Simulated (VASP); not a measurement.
# ZnCdPt3 (Pm-3m) in VASP: reference runs

How does ZnCdPt3 come out in PBE? The cell is run as given.

Everything below comes from runs of VASP 6.6.1. Logs are shortened: lines on timing, memory, paths and dates and some standing lists are left out, and cuts for length are marked.

**1. The structure**

It takes space group Pm-3m (No. 221, cubic). Conventional cell: a = 4.146 Å, b = 4.146 Å, c = 4.146 Å, α = 90.00°, β = 90.00°, γ = 90.00°. Zn (site symmetry m-3m) has 6 Pt at 2.07 Å as nearest neighbours. Cd (site symmetry m-3m) is surrounded by 12 Pt at 2.93 Å. Around Pt (site symmetry 4/mmm) lie 2 Zn at 2.07 Å.

The cell was built by a generator and needn't be a form met in nature.

**2. Single point, PBE**

INCAR

```
SYSTEM = ZnCdPt3
PREC = Accurate
ENCUT = 520
EDIFF = 1E-7
ISMEAR = -1
SIGMA = 0.05
LREAL = .False.
LASPH = .True.
NELM = 100
ALGO = Normal
ISIF = 2
LWAVE = .False.
LCHARG = .False.
GGA = PE
NBANDS = 35
```

KPOINTS

```
Automatic mesh
0
Gamma
  7 7 7
  0 0 0
```

POSCAR

```
ZnCdPt3
1.0
    4.1456724800      0.0000000000      0.0000000000
    0.0000000000      4.1456724800      0.0000000000
    0.0000000000      0.0000000000      4.1456724800
Zn Cd Pt
1 1 3
Direct
    0.0000000000      0.0000000000      0.0000000000
    0.5000000000      0.5000000000      0.5000000000
    0.5000000000      0.0000000000      0.0000000000
    0.0000000000      0.5000000000      0.0000000000
    0.0000000000      0.0000000000      0.5000000000
```

Potentials or basis: VASP PAW PBE potentials, release 64 (Zn, Cd, Pt).

Launch:

```console
$ cat potpaw_PBE.64/Zn/POTCAR potpaw_PBE.64/Cd/POTCAR potpaw_PBE.64/Pt/POTCAR > POTCAR
$ mpirun -np 1 vasp_std > vasp.out
```

OUTCAR:

```text
SYSTEM = ZnCdPt3
   PREC = Accurate
   ENCUT = 520
   EDIFF = 1E-7
   ISMEAR = -1
   LREAL = .False.
   LASPH = .True.
   NELM = 100
   ISIF = 2
   GGA = PE

 ion  position               nearest neighbor table
   1  0.000  0.000  0.000-   3 2.07   4 2.07   5 2.07   5 2.07   4 2.07   3 2.07
   2  0.500  0.500  0.500-   3 2.93   4 2.93   5 2.93   3 2.93   4 2.93   3 2.93   5 2.93   3 2.93
                             4 2.93   5 2.93   4 2.93   5 2.93
   3  0.500  0.000  0.000-   1 2.07   1 2.07   4 2.93   5 2.93   2 2.93   5 2.93   2 2.93   4 2.93
                             2 2.93   2 2.93   4 2.93   5 2.93   5 2.93   4 2.93
   4  0.000  0.500  0.000-   1 2.07   1 2.07   3 2.93   5 2.93   2 2.93   5 2.93   2 2.93   3 2.93
                             5 2.93   5 2.93   2 2.93   3 2.93   2 2.93   3 2.93
   5  0.000  0.000  0.500-   1 2.07   1 2.07   3 2.93   4 2.93   2 2.93   3 2.93   4 2.93   2 2.93
                             4 2.93   4 2.93   2 2.93   3 2.93   3 2.93   2 2.93

  LATTYP: Found a simple cubic cell.
 ALAT       =     4.1456724800

  Lattice vectors:

 A1 = (   4.1456724800,   0.0000000000,   0.0000000000)
 A2 = (   0.0000000000,   4.1456724800,   0.0000000000)
 A3 = (   0.0000000000,   0.0000000000,   4.1456724800)

Analysis of symmetry for initial positions (statically):
=====================================================================
 Subroutine PRICEL returns:
 Original cell was already a primitive cell.

 Routine SETGRP: Setting up the symmetry group for a
 simple cubic supercell.

 Subroutine GETGRP returns: Found 48 space group operations
 (whereof 48 operations were pure point group operations)
 out of a pool of 48 trial point group operations.

The static configuration has the point symmetry O_h .

Analysis of symmetry for dynamics (positions and initial velocities):
=====================================================================
 Subroutine PRICEL returns:
 Original cell was already a primitive cell.

 Routine SETGRP: Setting up the symmetry group for a
 simple cubic supercell.

 Subroutine GETGRP returns: Found 48 space group operations
 (whereof 48 operations were pure point group operations)
 out of a pool of 48 trial point group operations.

The dynamic configuration has the point symmetry O_h .

 Subroutine INISYM returns: Found 48 space group operations
 (whereof 48 operations are pure point group operations),
 and found     1 'primitive' translations

----------------------------------------------------------------------------------------

                                     Primitive cell

  volume of cell :      71.2500

  direct lattice vectors                    reciprocal lattice vectors
     4.145672480  0.000000000  0.000000000     0.241215389  0.000000000  0.000000000
     0.000000000  4.145672480  0.000000000     0.000000000  0.241215389  0.000000000
     0.000000000  0.000000000  4.145672480     0.000000000  0.000000000  0.241215389

  length of vectors
     4.145672480  4.145672480  4.145672480     0.241215389  0.241215389  0.241215389

  position of ions in fractional coordinates (direct lattice)
     0.000000000  0.000000000  0.000000000
     0.500000000  0.500000000  0.500000000
     0.500000000  0.000000000  0.000000000
     0.000000000  0.500000000  0.000000000
     0.000000000  0.000000000  0.500000000

  ion indices of the primitive-cell ions
   primitive index   ion index
                 1           1
                 2           2
                 3           3
                 4           4
                 5           5

----------------------------------------------------------------------------------------

 KPOINTS: Automatic mesh

Automatic generation of k-mesh.
 Grid dimensions read from file:
 generate k-points for:    7    7    7

 Generating k-lattice:

  Cartesian coordinates                     Fractional coordinates (reciprocal lattice)
     0.034459341  0.000000000  0.000000000     0.142857143  0.000000000  0.000000000
     0.000000000  0.034459341  0.000000000     0.000000000  0.142857143  0.000000000
     0.000000000  0.000000000  0.034459341     0.000000000  0.000000000  0.142857143

  Length of vectors
     0.034459341  0.034459341  0.034459341

  Shift w.r.t. Gamma in fractional coordinates (k-lattice)
     0.000000000  0.000000000  0.000000000

 Subroutine IBZKPT returns following result:
 ===========================================

 Found     20 irreducible k-points:

 Following reciprocal coordinates:
            Coordinates               Weight
  0.000000  0.000000  0.000000      1.000000
  0.142857  0.000000  0.000000      6.000000
  0.285714  0.000000  0.000000      6.000000
  0.428571  0.000000  0.000000      6.000000
  0.142857  0.142857  0.000000     12.000000
  0.285714  0.142857  0.000000     24.000000
[... 12 lines left out ...]
  0.428571  0.428571  0.285714     24.000000
  0.428571  0.428571  0.428571      8.000000
   k-points           NKPTS =     20   k-points in BZ     NKDIM =     20   number of bands    NBANDS=     35
   number of dos      NEDOS =    301   number of ions     NIONS =      5
   total plane-waves  NPLWV =  32768
   dimension x,y,z NGX =    32 NGY =   32 NGZ =   32
   dimension x,y,z NGXF=    64 NGYF=   64 NGZF=   64
   ions per type =               1   1   3
   NGX,Y,Z   is equivalent  to a cutoff of  12.83, 12.83, 12.83 a.u.
   NGXF,Y,Z  is equivalent  to a cutoff of  25.66, 25.66, 25.66 a.u.
 SYSTEM =  ZnCdPt3
   PREC   = accura    normal or accurate (medium, high low for compatibility)
   ISTART =      0    job   : 0-new  1-cont  2-samecut
   ICHARG =      2    charge: 1-file 2-atom 10-const
   ISPIN  =      1    spin polarized calculation?
   LNONCOLLINEAR =      F non collinear calculations
   LSORBIT =      F    spin-orbit coupling
   LASPH  =      T    aspherical Exc in radial PAW
   ENCUT  =  520.0 eV  38.22 Ry    6.18 a.u.   7.71  7.71  7.71*2*pi/ulx,y,z
   NELM   =    100;   NELMIN=  2; NELMDL= -5     # of ELM steps
   EDIFF  = 0.1E-06   stopping-criterion for ELM
   LREAL  =      F    real-space projection
   EDIFFG = 0.1E-05   stopping-criterion for IOM
   NSW    =      0    number of steps for IOM
   IBRION =     -1    ionic relax: 0-MD 1-quasi-New 2-CG
   NFREE  =      0    steps in history (QN), initial steepest desc. (CG)
   ISIF   =      2    stress and relaxation
   ISYM   =      2    0-nonsym 1-usesym 2-fastsym
   POTIM  = 0.5000    time-step for ionic-motion
   TEBEG  =    0.0;   TEEND  =   0.0 temperature during run
   PSTRESS=    0.0 pullay stress
   NELECT =      54.0000    total number of electrons
   NUPDOWN=      -1.0000    fix difference up-down
   EMIN   =  10.00;   EMAX   =-10.00  energy-range for DOS
   EFERMI =   0.00;   METHOD = LEGACY
   ISMEAR =    -1;   SIGMA  =   0.05  broadening in eV -4-tet -1-fermi 0-gaus
   EFERMI_NEDOS =   21; number of points for ismear=-14 and -15
   IALGO  =     38    algorithm
   IMIX   =      4    mixing-type and parameters
     AMIX     =   0.40;   BMIX     =  1.00
     AMIX_MAG =   1.60;   BMIX_MAG =  1.00
  volume/ion in A,a.u.               =      14.25        96.16
  Fermi-wavevector in a.u.,A,eV,Ry     =   1.492603  2.820611 30.311943  2.227865
  Thomas-Fermi vector in A             =   2.605110
   LORBIT       =      0    0 simple, 1 ext, 2 COOP (PROOUT), +10 PAW based schemes
   GGA     = PE    functional components
[... 5 lines left out ...]
 non-spin polarized calculation
  energy-cutoff  :      520.00
  volume of cell :       71.25
 maximum number of plane-waves:      1935
 NGX is ok and might be reduce to    32
   NGX = 15   NGY = 15   NGZ = 15

 number of electron      53.9999963 magnetization

 Free energy of the ion-electron system (eV)
  ---------------------------------------------------
  ext. energy  EPLUGINS =         0.00000000
  ---------------------------------------------------
  free energy    TOTEN  =       -12.41168908 eV

  energy without entropy =      -12.40714960  energy(sigma->0) =      -12.40941934

 E-fermi :   8.7924     XC(G=0): -13.1951

 val. band max:        8.5660732833   @ k =   0.2857   0.2857   0.2857
 cond. band min:       8.8386730776   @ k =   0.4286   0.4286   0.4286
 fundamental gap:      0.2725997942
 Fermi energy:         8.7923510382

 k-point     1 :       0.0000    0.0000    0.0000
  band No.  band energies     occupation
      1      -2.6577      2.00000
      2      -1.2699      2.00000
      3      -1.2699      2.00000
      4      -0.9762      2.00000
      5      -0.9762      2.00000
      6      -0.9762      2.00000
[... 27 lines left out ...]
     34      15.7759      0.00000
     35      15.7759      0.00000

 k-point     2 :       0.1429    0.0000    0.0000
  band No.  band energies     occupation
      1      -2.4561      2.00000
      2      -1.2655      2.00000
      3      -1.1216      2.00000
      4      -0.9483      2.00000
      5      -0.8684      2.00000
      6      -0.8684      2.00000
[... 27 lines left out ...]
     34      16.1846      0.00000
     35      16.6406      0.00000

 k-point     3 :       0.2857    0.0000    0.0000
  band No.  band energies     occupation
      1      -2.0472      2.00000
      2      -1.2559      2.00000
      3      -0.8817      2.00000
      4      -0.5881      2.00000
      5      -0.5881      2.00000
      6      -0.5683      2.00000
[... 27 lines left out ...]
     34      17.5081      0.00000
     35      17.6286      0.00000
[... 571 lines left out ...]
 k-point    19 :       0.4286    0.4286    0.2857
  band No.  band energies     occupation
      1      -0.5485      2.00000
      2      -0.2100      2.00000
      3      -0.1983      2.00000
      4       0.1118      2.00000
      5       0.2624      2.00000
      6       0.2998      2.00000
[... 27 lines left out ...]
     34      21.3654      0.00000
     35      22.1041      0.00000

 k-point    20 :       0.4286    0.4286    0.4286
  band No.  band energies     occupation
      1      -0.2159      2.00000
      2      -0.1398      2.00000
      3      -0.1398      2.00000
      4       0.3297      2.00000
      5       0.3297      2.00000
      6       0.3605      2.00000
[... 27 lines left out ...]
     34      22.3577      0.00000
     35      22.5068      0.00000

------------------------ aborting loop because EDIFF is reached ----------------------------------------

  FORCE on cell =-STRESS in cart. coord.  units (eV):
  Direction    XX          YY          ZZ          XY          YZ          ZX
  --------------------------------------------------------------------------------------
  -------------------------------------------------------------------------------------
  Total       37.6886297     37.6886297     37.6886297     -0.0000000      0.0000000     -0.0000000
  in kB      847.4926954    847.4926954    847.4926954     -0.0000000      0.0000000     -0.0000000
  external PRESSURE =     847.4926954 kB  Pullay stress =       0.0000000 kB

 VOLUME and BASIS-vectors are now :
 -----------------------------------------------------------------------------
  energy-cutoff  :      520.00
  volume of cell :       71.25
      direct lattice vectors                 reciprocal lattice vectors
     4.145672480  0.000000000  0.000000000     0.241215389  0.000000000  0.000000000
     0.000000000  4.145672480  0.000000000     0.000000000  0.241215389  0.000000000
     0.000000000  0.000000000  4.145672480     0.000000000  0.000000000  0.241215389

 POSITION                                       TOTAL-FORCE (eV/Angst)
 -----------------------------------------------------------------------------------
      0.00000      0.00000      0.00000         0.000000      0.000000      0.000000
      2.07284      2.07284      2.07284         0.000000      0.000000      0.000000
      2.07284      0.00000      0.00000         0.000000      0.000000      0.000000
      0.00000      2.07284      0.00000         0.000000      0.000000      0.000000
      0.00000      0.00000      2.07284         0.000000      0.000000      0.000000
 -----------------------------------------------------------------------------------
    total drift:                                0.000000      0.000000     -0.000000

  FREE ENERGIE OF THE ION-ELECTRON SYSTEM (eV)
  ---------------------------------------------------
  free  energy   TOTEN  =       -12.4116890783 eV

  energy  without entropy=      -12.4071495966  energy(sigma->0) =      -12.40941934
```

Run time: 64 s. Hardware: 1 thread of AMD EPYC 7R43 (Zen 3), shared host; peak memory 0.16 GiB.

Results:

```
Free energy            : -12.4117 eV
Pressure               : 84.7 GPa
Band gap on the k mesh : none (metal or under the smearing width)
```

Levels at points of the mesh, in eV from the Fermi level:
| k point | band 23 | band 24 | band 25 | band 26 | band 27 | band 28 | band 29 | band 30 | band 31 | band 32 |
| --- | --- | --- | --- | --- | --- | --- | --- | --- | --- | --- |
| (0.00, 0.00, 0.00) | -0.56 | -0.41 | -0.41 | -0.41 | -0.30 | -0.25 | -0.25 | 6.00 | 6.09 | 6.09 |

Caveat: the pressure on the cell as given is tens of GPa. Spin-orbit coupling is left out, which matters for the levels of Pt.
